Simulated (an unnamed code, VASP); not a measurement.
# Au (Au wire along [100], 9 atoms a period) in two plane-wave programs, part 2 of 2

Wanted: the spread between two codes on one cell, functional and k mesh. Of the first pair: The structure shown is the start of the unnamed-code relaxation below; VASP solves that cell, so the two are compared at the walk's first step.

VASP 6.6.1 and the unnamed code.

So far: Starting point; the unnamed code: relaxation, PBE.

### Step 3. VASP: single point, PBE, start cell, pair 1

Level of this step: VASP Kohn-Sham DFT of a periodic cell, PBE, VASP PAW PBE potentials, recommended; plane waves and PAW (Au) (VASP).

The same cell, functional, mesh and smearing now go to VASP, with its own data sets.

Lines of VASP's logs that name or quote its potential files are left out.

Input file INCAR:

```
PREC = Accurate
ENCUT = 520
EDIFF = 1E-7
ISMEAR = -1
SIGMA = 0.05
LREAL = F
LASPH = T
NELM = 100
ALGO = Normal
ISIF = 2
LWAVE = F
LCHARG = F
GGA = PE
NBANDS = 60
```

Input file POSCAR:

```
Au
1.0
   10.9600000000      0.0000000000      0.0000000000
    0.0000000000     10.9600000000      0.0000000000
    0.0000000000      0.0000000000      4.1600000000
Au
9
Direct
    0.3102189780      0.3102189780      0.0000000000
    0.3102189780      0.6897810220      0.0000000000
    0.5000000000      0.5000000000      0.0000000000
    0.6897810220      0.3102189780      0.0000000000
    0.6897810220      0.6897810220      0.0000000000
    0.3102189780      0.5000000000      0.5000000000
    0.5000000000      0.3102189780      0.5000000000
    0.5000000000      0.6897810220      0.5000000000
    0.6897810220      0.5000000000      0.5000000000
```

Input file KPOINTS:

```
regular mesh
0
Gamma
  1 1 20
```

Potentials, in the order of the species: Au (PBE family, release 64).

Started as:

```
$ mpirun -np 1 vasp_std > vasp.out
```

Numbers of over 12 decimals in the logs are rounded to 6 here.

Log:

```text
[banner, memory and clock lines left out]
POSCAR found type information on POSCAR Au
 POSCAR found :  1 types and       9 ions
 LDA part: xc-table for (Slater+PW92), standard interpolation
 POSCAR, INCAR and KPOINTS ok, starting setup
 FFT: planning ... GRIDC
 FFT: planning ... GRID_SOFT
 FFT: planning ... GRID
 WAVECAR not read
 entering main loop
N       E                     dE             d eps       ncg     rms          rms(c)
DAV:   1     0.624936201312E+03    0.62494E+03   -0.41627E+04  1320   0.137E+03
DAV:   2     0.199716375098E+02   -0.60496E+03   -0.56187E+03  1592   0.258E+02
DAV:   3    -0.230080203106E+02   -0.42980E+02   -0.41144E+02  1508   0.618E+01
DAV:   4    -0.240823044391E+02   -0.10743E+01   -0.10689E+01  1504   0.102E+01
DAV:   5    -0.241131198907E+02   -0.30815E-01   -0.30809E-01  1544   0.171E+00    0.147E+01
DAV:   6    -0.226176615593E+02    0.14955E+01   -0.49080E+00  1440   0.106E+01    0.107E+01
DAV:   7    -0.225458488546E+02    0.71813E-01   -0.41750E-01  1384   0.298E+00    0.498E+00
DAV:   8    -0.225395587173E+02    0.62901E-02   -0.47343E-02  1448   0.186E+00    0.834E-01
DAV:   9    -0.225377227956E+02    0.18359E-02   -0.66937E-03  1436   0.816E-01    0.103E-01
DAV:  10    -0.225378618436E+02   -0.13905E-03   -0.17383E-03  1412   0.217E-01    0.736E-02
DAV:  11    -0.225379144553E+02   -0.52612E-04   -0.48461E-04  1380   0.187E-01    0.485E-02
DAV:  12    -0.225379860712E+02   -0.71616E-04   -0.95807E-05  1388   0.599E-02    0.227E-02
DAV:  13    -0.225380910163E+02   -0.10495E-03   -0.59988E-05  1444   0.476E-02    0.111E-02
DAV:  14    -0.225382110540E+02   -0.12004E-03   -0.33190E-05  1324   0.223E-02    0.646E-03
DAV:  15    -0.225382394813E+02   -0.28427E-04   -0.92588E-06  1392   0.118E-02    0.348E-03
DAV:  16    -0.225382432180E+02   -0.37367E-05   -0.29095E-06  1316   0.612E-03    0.147E-03
DAV:  17    -0.225382437978E+02   -0.57983E-06   -0.63869E-07  1080   0.343E-03    0.950E-04
DAV:  18    -0.225382438696E+02   -0.71777E-07   -0.49074E-08   840   0.165E-03
   1 F= -.22538244E+02 E0= -.22518239E+02  d E =-.400094E-01
```

Parts of OUTCAR (step 3):

```text
 ion  position               nearest neighbor table
   1  0.310  0.310  0.000-   6 2.94   7 2.94   6 2.94   7 2.94   3 2.94
   2  0.310  0.690  0.000-   6 2.94   8 2.94   6 2.94   8 2.94   3 2.94
   3  0.500  0.500  0.000-   6 2.94   7 2.94   8 2.94   9 2.94   6 2.94   7 2.94   8 2.94   9 2.94
                             1 2.94   2 2.94   4 2.94   5 2.94
   4  0.690  0.310  0.000-   7 2.94   9 2.94   7 2.94   9 2.94   3 2.94
   5  0.690  0.690  0.000-   8 2.94   9 2.94   8 2.94   9 2.94   3 2.94
   6  0.310  0.500  0.500-   1 2.94   2 2.94   3 2.94   1 2.94   2 2.94   3 2.94   8 2.94   7 2.94

   7  0.500  0.310  0.500-   1 2.94   3 2.94   4 2.94   1 2.94   3 2.94   4 2.94   9 2.94   6 2.94

   8  0.500  0.690  0.500-   2 2.94   3 2.94   5 2.94   2 2.94   3 2.94   5 2.94   9 2.94   6 2.94

   9  0.690  0.500  0.500-   3 2.94   4 2.94   5 2.94   3 2.94   4 2.94   5 2.94   8 2.94   7 2.94

----------------------------------------------------------------------------------------

  volume of cell :     499.7059

  direct lattice vectors                    reciprocal lattice vectors
    10.960000000  0.000000000  0.000000000     0.091240876  0.000000000  0.000000000
     0.000000000 10.960000000  0.000000000     0.000000000  0.091240876  0.000000000
     0.000000000  0.000000000  4.160000000     0.000000000  0.000000000  0.240384615

 Following reciprocal coordinates:
            Coordinates               Weight
  0.000000  0.000000  0.000000      1.000000
  0.000000  0.000000  0.050000      2.000000
[...]
32      -3.1506      2.00000
     33      -3.0687      2.00000
     34      -3.0481      2.00000
     35      -3.0481      2.00000
     36      -3.0219      2.00000
     37      -2.7767      2.00000
     38      -2.7646      2.00000
     39      -2.7646      2.00000
     40      -2.7206      2.00000
     41      -2.6576      2.00000
     42      -2.5336      2.00000
     43      -2.5336      2.00000
     44      -2.4922      2.00000
     45      -2.3568      2.00000
     46      -2.2387      2.00000
     47      -1.9508      2.00000
     48      -1.9508      2.00000
     49      -1.1481      1.99984
     50      -0.6989      1.22764
     51       0.3939      0.00000
     52       0.6357      0.00000
     53       0.6488      0.00000
     54       0.6488      0.00000
     55       2.1099      0.00000
     56       2.1099      0.00000
     57       2.4635      0.00000
     58       2.9509      0.00000
     59       3.6036      0.00000
     60       4.0239      0.00000

 k-point     9 :       0.0000    0.0000    0.4000
  band No.  band energies     occupation
      1      -6.6767      2.00000
      2      -6.0066      2.00000
      3      -6.0066      2.00000
      4      -5.9203      2.00000
      5      -5.7338      2.00000
      6      -5.1462      2.00000
      7      -5.1462      2.00000
      8      -5.1220      2.00000
      9      -5.1215      2.00000
     10      -5.0020      2.00000
     11      -4.6282      2.00000
     12      -4.4132      2.00000
     13      -4.4132      2.00000
     14      -4.2933      2.00000
     15      -4.2892      2.00000
     16      -4.2890      2.00000
     17      -4.2306      2.00000
     18      -4.2306      2.00000
     19      -4.1500      2.00000
     20      -4.1500      2.00000
     21      -4.0469      2.00000
     22      -3.7365      2.00000
     23      -3.6673      2.00000
     24      -3.6287      2.00000
     25      -3.6287      2.00000
     26      -3.5818      2.00000
     27      -3.5818      2.00000
     28      -3.4743      2.00000
     29      -3.3215      2.00000
     30      -3.2766      2.00000
     31      -3.2766      2.00000
     32      -3.1427      2.00000
     33      -3.1201      2.00000
     34      -3.0522      2.00000
     35      -3.0230      2.00000
     36      -3.0230      2.00000
     37      -2.8275      2.00000
     38      -2.8275      2.00000
     39      -2.8000      2.00000
     40      -2.6558      2.00000
     41      -2.6498      2.00000
     42      -2.5452      2.00000
     43      -2.5452      2.00000
     44      -2.4584      2.00000
     45      -2.3335      2.00000
     46      -2.3058      2.00000
     47      -1.6808      2.00000
     48      -1.6808      2.00000
     49      -1.6150      2.00000
     50      -0.3306      0.00201
     51       0.1190      0.00000
     52       0.1190      0.00000
     53       0.6697      0.00000
     54       0.9873      0.00000
[...]
59       3.1180      0.00000
     60       4.3724      0.00000

 k-point    10 :       0.0000    0.0000    0.4500
  band No.  band energies     occupation
      1      -6.5106      2.00000
      2      -6.0129      2.00000
      3      -6.0129      2.00000
      4      -5.9372      2.00000
      5      -5.8181      2.00000
      6      -5.0793      2.00000
      7      -5.0793      2.00000
      8      -5.0370      2.00000
      9      -4.9766      2.00000
     10      -4.9646      2.00000
     11      -4.6514      2.00000
     12      -4.4455      2.00000
     13      -4.4455      2.00000
     14      -4.3705      2.00000
     15      -4.3234      2.00000
     16      -4.2252      2.00000
     17      -4.1999      2.00000
     18      -4.1999      2.00000
     19      -4.0844      2.00000
     20      -4.0771      2.00000
     21      -4.0771      2.00000
     22      -3.8258      2.00000
     23      -3.6629      2.00000
     24      -3.6629      2.00000
     25      -3.6313      2.00000
     26      -3.6313      2.00000
     27      -3.6226      2.00000
     28      -3.4870      2.00000
     29      -3.3173      2.00000
     30      -3.2582      2.00000
     31      -3.2582      2.00000
     32      -3.1786      2.00000
     33      -3.1339      2.00000
     34      -3.0314      2.00000
     35      -2.9941      2.00000
     36      -2.9941      2.00000
     37      -2.8929      2.00000
     38      -2.8929      2.00000
     39      -2.8062      2.00000
     40      -2.6565      2.00000
     41      -2.5821      2.00000
     42      -2.5542      2.00000
     43      -2.5542      2.00000
     44      -2.4099      2.00000
     45      -2.3700      2.00000
     46      -2.3173      2.00000
     47      -1.9706      2.00000
     48      -1.3375      2.00000
     49      -1.3375      2.00000
     50      -0.4011      0.00821
     51      -0.4011      0.00821
     52       0.1044      0.00000
     53       0.9363      0.00000
     54       1.2109      0.00000
[...]
59       2.7083      0.00000
     60       4.5649      0.00000

 k-point    11 :       0.0000    0.0000    0.5000
  band No.  band energies     occupation
      1      -6.4406      2.00000
      2      -6.0151      2.00000
      3      -6.0151      2.00000
      4      -5.9430      2.00000
      5      -5.8588      2.00000
      6      -5.0531      2.00000
      7      -5.0531      2.00000
      8      -5.0041      2.00000
      9      -4.9503      2.00000
     10      -4.8992      2.00000
     11      -4.6895      2.00000
     12      -4.4617      2.00000
     13      -4.4617      2.00000
     14      -4.4007      2.00000
     15      -4.3369      2.00000
     16      -4.1957      2.00000
     17      -4.1957      2.00000
     18      -4.1952      2.00000
     19      -4.0899      2.00000
     20      -4.0350      2.00000
     21      -4.0350      2.00000
     22      -3.8646      2.00000
     23      -3.6816      2.00000
     24      -3.6816      2.00000
     25      -3.6537      2.00000
     26      -3.6537      2.00000
     27      -3.6011      2.00000
     28      -3.5005      2.00000
     29      -3.3167      2.00000
     30      -3.2447      2.00000
     31      -3.2447      2.00000
     32      -3.2061      2.00000
     33      -3.1307      2.00000
     34      -3.0084      2.00000
     35      -2.9583      2.00000
     36      -2.9583      2.00000
     37      -2.9448      2.00000
     38      -2.9448      2.00000
     39      -2.8067      2.00000
     40      -2.6571      2.00000
     41      -2.5575      2.00000
     42      -2.5575      2.00000
     43      -2.5456      2.00000
     44      -2.4052      2.00000
     45      -2.3610      2.00000
     46      -2.3115      2.00000
     47      -2.1365      2.00000
     48      -1.0202      1.99796
     49      -1.0202      1.99796
     50      -0.7796      1.77749
     51      -0.7796      1.77749
     52       0.4952      0.00000
     53       0.7629      0.00000
     54       1.0721      0.00000
[...]
59       2.5169      0.00000
     60       4.5929      0.00000

------------------------ aborting loop because EDIFF is reached ----------------------------------------

  FORCE on cell =-STRESS in cart. coord.  units (eV):
  Direction    XX          YY          ZZ          XY          YZ          ZX
  --------------------------------------------------------------------------------------
  augment   610.75850   610.75850   608.59975    -0.00000    -0.00000    -0.00000
  -------------------------------------------------------------------------------------
  Total       -6.6496080     -6.6496080    -12.3340422      0.0000000      0.0000000     -0.0000000
  in kB      -21.3202448    -21.3202448    -39.5459101      0.0000000      0.0000000     -0.0000000
  external PRESSURE =     -27.3954666 kB  Pullay stress =       0.0000000 kB

 VOLUME and BASIS-vectors are now :
 -----------------------------------------------------------------------------
  energy-cutoff  :      520.00
  volume of cell :      499.71
      direct lattice vectors                 reciprocal lattice vectors
    10.960000000  0.000000000  0.000000000     0.091240876  0.000000000  0.000000000
     0.000000000 10.960000000  0.000000000     0.000000000  0.091240876  0.000000000
     0.000000000  0.000000000  4.160000000     0.000000000  0.000000000  0.240384615

 POSITION                                       TOTAL-FORCE (eV/Angst)
 -----------------------------------------------------------------------------------
      3.40000      3.40000      0.00000         0.771438      0.771438      0.000000
      3.40000      7.56000      0.00000         0.771438     -0.771438     -0.000000
      5.48000      5.48000      0.00000         0.000000      0.000000      0.000000
      7.56000      3.40000      0.00000        -0.771438      0.771438      0.000000
      7.56000      7.56000      0.00000        -0.771438     -0.771438     -0.000000
      3.40000      5.48000      2.08000         0.071078      0.000000      0.000000
      5.48000      3.40000      2.08000         0.000000      0.071078      0.000000
      5.48000      7.56000      2.08000         0.000000     -0.071078     -0.000000
      7.56000      5.48000      2.08000        -0.071078      0.000000      0.000000
 -----------------------------------------------------------------------------------
    total drift:                                0.000000     -0.000000     -0.000000

  FREE ENERGIE OF THE ION-ELECTRON SYSTEM (eV)
  ---------------------------------------------------
  free  energy   TOTEN  =       -22.5382438696 eV

  energy  without entropy=      -22.4982344355  energy(sigma->0) =      -22.51823915
```

### Step 4. Differences

Known differences besides the potentials themselves: the data sets hold 171 valence electrons in the unnamed code (on its PAW soft_1 files) and 99 in VASP; the cutoff is 420 eV in the unnamed code and 520 eV in VASP. Total energies have different zeros and are not compared.

Forces (eV/Å; atoms numbered as in POSCAR):

```csv
atom,"unnamed code x, y, z","VASP x, y, z"
Au1,"0.769, 0.769, 0.000","0.771, 0.771, 0.000"
Au2,"0.769, -0.769, 0.000","0.771, -0.771, 0.000"
Au3,"0.000, 0.000, 0.000","0.000, 0.000, 0.000"
Au4,"-0.769, 0.769, 0.000","-0.771, 0.771, 0.000"
Au5,"-0.769, -0.769, 0.000","-0.771, -0.771, 0.000"
Au6,"0.063, 0.000, 0.000","0.071, 0.000, 0.000"
Au7,"0.000, 0.063, 0.000","0.000, 0.071, 0.000"
Au8,"0.000, -0.063, 0.000","0.000, -0.071, 0.000"
Au9,"-0.063, 0.000, 0.000","-0.071, 0.000, 0.000"
```

The forces differ by 3.5 meV/Å r.m.s., which is 0.8 % of the r.m.s. force of 0.421 eV/Å (both taken over all components).

### Step 5. The unnamed code: relaxation, PBE

This run makes the geometry at which the two programs are then compared. The cell compared in this pair holds 330.47 Å³, against 499.71 Å³ for the pair before.

The structure compared here is the end of the unnamed-code relaxation.

This is the run of step 2 again, met here at its other cell.

### Step 6. VASP: single point, PBE, cell relaxed in part, pair 2

The same cell, functional, mesh and smearing now go to VASP, with its own data sets.

Input file INCAR:

```
SYSTEM = Au
PREC = Accurate ; ENCUT = 520
EDIFF = 1E-6 ; ISMEAR = -1
SIGMA = 0.05 ; LREAL = .False.
LASPH = .True. ; NELM = 100
ALGO = Normal ; ISIF = 2
LWAVE = .False. ; LCHARG = .False.
GGA = PE ; NBANDS = 60
```

Input file POSCAR:

```
Au
1.0
   10.9600000000      0.0000000000      0.0000000000
    0.0000000000     10.9600000000      0.0000000000
    0.0000000000      0.0000000000      2.7510962257
Au
9
Direct
    0.2809167688      0.2809167688      0.0000000000
    0.2809167688      0.7190832312      0.0000000000
    0.5000000000      0.5000000000      0.0000000000
    0.7190832312      0.2809167688      0.0000000000
    0.7190832312      0.7190832312      0.0000000000
    0.2473125165      0.5000000000      0.5000000000
    0.5000000000      0.2473125165      0.5000000000
    0.5000000000      0.7526874835      0.5000000000
    0.7526874835      0.5000000000      0.5000000000
```

Input file KPOINTS:

```
regular mesh
0
Gamma
  1 1 20
  0 0 0
```

Started as:

```
$ mpirun -np 1 vasp_std > vasp.out
```

Log:

```text
[... set-up lines as in an earlier step ...]
 entering main loop
N       E                     dE             d eps       ncg     rms          rms(c)
DAV:   1     0.631317159428E+03    0.63132E+03   -0.45736E+04  1328   0.145E+03
DAV:   2     0.629138528843E+01   -0.62503E+03   -0.58873E+03  1508   0.293E+02
DAV:   3    -0.265280771768E+02   -0.32819E+02   -0.30910E+02  1516   0.575E+01
DAV:   4    -0.273131189073E+02   -0.78504E+00   -0.78257E+00  1488   0.910E+00
[...]
DAV:  11    -0.252613356913E+02   -0.37630E-04   -0.71651E-05  1436   0.613E-02    0.243E-02
DAV:  12    -0.252613412979E+02   -0.56066E-05   -0.13447E-05  1444   0.302E-02    0.466E-03
DAV:  13    -0.252613421354E+02   -0.83752E-06   -0.24968E-06  1092   0.706E-03
   1 F= -.25261342E+02 E0= -.25248219E+02  d E =-.262467E-01
```

Parts of OUTCAR (step 6):

```text
 POSITION                                       TOTAL-FORCE (eV/Angst)
 -----------------------------------------------------------------------------------
      3.07885      3.07885      0.00000         0.002600      0.002600      0.000000
      3.07885      7.88115      0.00000         0.002600     -0.002600      0.000000
      5.48000      5.48000      0.00000         0.000000      0.000000      0.000000
      7.88115      3.07885      0.00000        -0.002600      0.002600     -0.000000
      7.88115      7.88115      0.00000        -0.002600     -0.002600     -0.000000
      2.71055      5.48000      1.37555         0.004763      0.000000      0.000000
      5.48000      2.71055      1.37555        -0.000000      0.004763      0.000000
      5.48000      8.24945      1.37555         0.000000     -0.004763      0.000000
      8.24945      5.48000      1.37555        -0.004763     -0.000000      0.000000
 -----------------------------------------------------------------------------------
    total drift:                                0.000000     -0.000000      0.000000

  FREE ENERGIE OF THE ION-ELECTRON SYSTEM (eV)
  ---------------------------------------------------
  free  energy   TOTEN  =       -25.2613421354 eV

  energy  without entropy=      -25.2350954239  energy(sigma->0) =      -25.24821878
```

### Step 7. Comparison

What differs besides the data sets and the points named for the pairs above, as far as they apply: the data sets hold 171 valence electrons in the unnamed code (on its PAW soft_1 files) and 99 in VASP; the unnamed code's pressure holds a Pulay correction, VASP's none. Total energies have different zeros and are not compared.

Compared:

```csv
quantity,unnamed code,VASP,difference
pressure (GPa),-0.15,-0.24,+0.10
```

The largest component of a force difference here is 7 meV/Å.

### Step 8. What came out

- r.m.s. force difference (single point, PBE, start cell, pair 1): 0.82 % of the r.m.s. force
- difference in pressure (single point, PBE, cell relaxed in part, pair 2): 0.097 GPa

**Reading.** The r.m.s. force difference is 0.82 % of the r.m.s. force (single point, PBE, start cell, pair 1), within the 3 % picked in this series as the mark of a large difference. The data sets hold unlike numbers of valence electrons (171 in the unnamed code and 99 in VASP), so part of the differences may come from the potentials. How closely two codes agree says nothing of how well the functional describes the real material.

[Lines on the potential files, build, host, timing and source positions are cut from VASP's logs without a mark.]

[Logs are printed without paths, hosts, clocks, repeated set-up lines and the standing remarks that a program may print on its own settings, such as how far it seeks lower states.]

[Hosts, paths, dates, database ids (printed as entryN), source tags and the programs' standing remarks are cut or masked in the printed files.]

[VASP runs that did not converge can be left out without a line of their own.]
